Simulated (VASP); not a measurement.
These are PBE GGA with D3 dispersion (zero damping), VASP's PBE PAW potentials (set 64) (plane waves; VASP) values and carry that method's errors.

A VASP calculation is set up with these files.

**INCAR**
```
LMAXMIX  =  4   ! l cut-off of mixed one-centre charges
NELM  =  100   ! most electronic steps
ALGO  =  Normal   ! blocked Davidson
LORBIT  =  11   ! lm-projected
GGA  =  PE
NEDOS  =  601   ! DOS grid
ENCUT  =  520
PREC  =  Accurate
LWAVE  =  .False.
LASPH  =  .True.
ISIF  =  2   ! forces and stress, cell fixed
ISMEAR  =  -5
EDIFF  =  1E-7   ! SCF stop (eV)
LCHARG  =  .True.
SYSTEM  =  NbN
LREAL  =  .False.
IVDW  =  11   ! D3, zero damping
```

**POSCAR**
```
NbN
3.102440
  0.0000000000   0.7071068715   0.7071068715
  0.7071068715   0.0000000000   0.7071068715
  0.7071068715   0.7071068715   0.0000000000
Nb N
1 1
Cartesian
  0.0000000000   0.0000000000   0.0000000000
  0.7071068715   0.7071068715   0.7071068715
```

KPOINTS:
```
Automatic mesh
0
Gamma
16 16 16
0 0 0
```

POTCAR, in this order: Nb_sv N (PBE.64 set). Program: vasp_std.

Q: What will the output report for the number of irreducible k-points (NKPTS), largest plane-wave count, number of space-group operations, FFT grid (NGX, NGY, NGZ)?

A: 
- number of irreducible k-points (NKPTS): 145
- largest plane-wave count: 588
- number of space-group operations: 48
- FFT grid (NGX, NGY, NGZ): 24 × 24 × 24

The compound is NbN in the rock salt structure, the cubic δ form, which competes with hexagonal ones. It was relaxed first. VASP warned that the highest band is occupied, so more bands are needed.
